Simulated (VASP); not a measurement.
Wanted: the native input for a VASP 6.6.1 run.

* Task: single point
* Functional: r2SCAN
* Potentials or basis: VASP PAW PBE potentials, release 64 (Sr_sv, P, Fe, O)
* Cutoff: 520 eV
* k mesh: 5 × 5 × 5
* Occupations: fermi-dirac, width 0.0153 eV
* Spin: no spin polarisation
* Dipole correction: no
* Further INCAR settings: ALGO = Normal; EDIFF = 1e-06

The system is Sr2FePO6.

```
CELL_PARAMETERS angstrom
0.00000 5.33786 0.00000
5.33786 0.00000 0.00000
2.66893 2.66893 -3.88265
ATOMIC_POSITIONS crystal
Sr 0.25800 0.75800 0.48400
Sr 0.75800 0.25800 0.48400
P 0.00100 0.00100 0.99800
Fe 0.49600 0.49600 0.00800
O 0.76700 0.76700 0.46600
O 0.23200 0.23200 0.53600
O 0.26300 0.26300 0.95600
O 0.26300 0.78100 0.95600
O 0.78100 0.78100 0.95600
O 0.78100 0.26300 0.95600
```

The cell was built by a generator and needn't be a form met in nature.

One way to write it, as run:

POSCAR

```
Sr2FePO6
1.0
    0.0000000000      5.3378630100      0.0000000000
    5.3378630100      0.0000000000      0.0000000000
    2.6689315000      2.6689315000     -3.8826536700
Sr P Fe O
2 1 1 6
Direct
    0.2580000000      0.7580000000      0.4840000000
    0.7580000000      0.2580000000      0.4840000000
    0.0010000000      0.0010000000      0.9980000000
    0.4960000000      0.4960000000      0.0080000000
    0.7670000000      0.7670000000      0.4660000000
    0.2320000000      0.2320000000      0.5360000000
    0.2630000000      0.2630000000      0.9560000000
    0.2630000000      0.7810000000      0.9560000000
    0.7810000000      0.7810000000      0.9560000000
    0.7810000000      0.2630000000      0.9560000000
```

INCAR.step1

```
PREC = Accurate
ENCUT = 520
ISMEAR = -5
SIGMA = 0.0153
LREAL = F
LASPH = T
NELM = 100
LMAXMIX = 4
GGA = PE
ALGO = Normal
EDIFF = 1E-4
LWAVE = T
LCHARG = F
```

INCAR.step2

```
PREC = Accurate
ENCUT = 520
EDIFF = 1E-6
ISMEAR = -1
SIGMA = 0.0153
LREAL = F
LASPH = T
NELM = 100
ALGO = Normal
ISIF = 2
LWAVE = F
LCHARG = F
LMAXMIX = 4
METAGGA = R2SCAN
LMIXTAU = T
LORBIT = 11
ISTART = 1
```

KPOINTS

```
Automatic mesh
0
Gamma
  5 5 5
```

Potentials or basis: VASP PAW PBE potentials, release 64 (Sr_sv, P, Fe, O).

The run is started by

```sh
$ cat potpaw_PBE.64/Sr_sv/POTCAR potpaw_PBE.64/P/POTCAR potpaw_PBE.64/Fe/POTCAR potpaw_PBE.64/O/POTCAR > POTCAR
$ cp INCAR.step1 INCAR
$ mpirun -np 1 vasp_std > vasp.out
$ cp INCAR.step2 INCAR
$ mpirun -np 1 vasp_std > vasp.out
```

It gave:

* Pressure: -13.4 GPa
* Largest force: 2.759 eV/Å
* Band gap on the k mesh: none (metal or under the smearing width)
* Valence electrons inside the program's atomic spheres: Sr 8.11; P 1.97; Fe 6.95; O 5.05, 5.08, 5.06

Caveat: the PAW data sets were made with another functional, which shifts forces and pressure a little; an odd number of electrons without spin polarisation forces a metal; a magnetic or distorted state may lie lower; the run has no spin polarisation; semilocal functionals often make such compounds metallic where correlation or magnetic order opens a gap, which also shifts bond lengths; tetrahedron occupations give inexact forces and stress in metals.

It took 5.4 min on 1 thread of Intel(R) Xeon(R) Platinum 8259CL CPU @ 2.50GHz (Skylake/Cascade Lake), on a shared host, peak memory 0.31 GiB.
